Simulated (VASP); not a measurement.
A run of VASP 6.6.1 is set up as follows.

Contents of INCAR:

```
SYSTEM = ReC3
PREC     = Accurate       ! precision mode
ENCUT    = 520            ! plane-wave cutoff, eV
EDIFF    = 1E-6           ! SCF threshold, eV
ISMEAR   = 0              ! smearing method
SIGMA    = 0.1            ! smearing width, eV
LREAL    = .False.        ! projectors in reciprocal space
LASPH    = .True.         ! aspherical terms in the spheres
NELM     = 60             ! most SCF steps
ALGO     = Fast           ! electronic algorithm
ISIF     = 2              ! what is computed and relaxed
LWAVE    = .False.        ! write WAVECAR
LCHARG   = .False.        ! write CHGCAR
GGA      = PE             ! functional
NBANDS   = 18             ! bands
```

File KPOINTS:

```
Automatic mesh
0
Gamma
  16 16 16
  0 0 0
```

The input POSCAR:

```
ReC3
1.0
    0.0000000000      2.5887894744      2.5887894744
    2.5887894744      0.0000000000      2.5887894744
    2.5887894744      2.5887894744      0.0000000000
Re C
1 3
Direct
    0.0000000000      0.0000000000      0.0000000000
    0.2500000000      0.2500000000      0.2500000000
    0.7500000000      0.7500000000      0.7500000000
    0.5000000000      0.5000000000      0.5000000000
```

Potentials or basis: VASP PAW PBE potentials, release 64 (Re, C).

Run with:

```bash
$ cat potpaw_PBE.64/Re/POTCAR potpaw_PBE.64/C/POTCAR > POTCAR
$ mpirun -np 1 vasp_std > vasp.out
```

Task: Estimate the pressure.

Result: 1.6 GPa.

Task: What does it give for the band gap on the k mesh?

Result: None (metal or under the smearing width).

The run has no spin-orbit coupling, so splittings on Re are missing.

The PBE single point behind this (4 atoms in its input) took 74 s (wall time) on one MPI rank of Intel Xeon Platinum 8488C (Sapphire Rapids). The host was shared, so the time is rough.
